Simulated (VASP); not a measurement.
Consider the following.

```
Ta2N
1.0
    3.07311     0.00000     0.00000
   -1.53656     2.66139     0.00000
    0.00000     0.00000     4.91090
Ta N
2 1
Direct
  0.66667   0.33333   0.74190
  0.33333   0.66667   0.25810
  0.00000   0.00000   0.00000
```

Level of theory: r2SCAN meta-GGA, VASP's PBE PAW potentials (set 64) (plane waves; VASP). Run with 520 eV cut-off, 13×13×7 Γ-centred mesh, tetrahedra with Blöchl corrections, potentials Ta_pv N.

Unless said otherwise, spin-orbit coupling is left out, though it shifts the bands of the heavy elements here.

Task: Tabulate the total density of states (states/eV per cell) against energy (eV; zero at the valence-band maximum or, without a gap, the Fermi level).

Result: 
```
E (eV) | DOS (states/eV)
    -9.99 |  0.00
    -9.38 | # 0.09
    -8.88 | ########### 1.63
    -8.27 | ################# 2.57
    -7.76 | ### 0.48
    -7.15 | ############################## 4.49
    -6.65 | ################## 2.66
    -6.04 |  0.00
    -5.53 |  0.00
    -4.92 |  0.06
    -4.42 | ###### 0.90
    -3.81 | ############ 1.77
    -3.30 | ######## 1.25
    -2.69 | ################# 2.47
    -2.08 | ################# 2.48
    -1.58 | #### 0.65
    -0.97 | ### 0.51
    -0.46 | ######## 1.27
     0.15 | ######## 1.19
     0.66 | ############ 1.72
     1.26 | ############# 2.02
     1.77 | ################### 2.81
     2.38 | ############ 1.72
     2.89 | ####### 1.03
     3.50 | ############# 1.95
```
Within 2 eV below the Fermi level the largest weight inside VASP's projection spheres is Ta d.

The structure comes from a computed database's Ta2N entry (P-3m1); how it stands against other phases isn't given here. It was relaxed first. The electron count is odd and the run is not spin-polarised, which forces a metal.
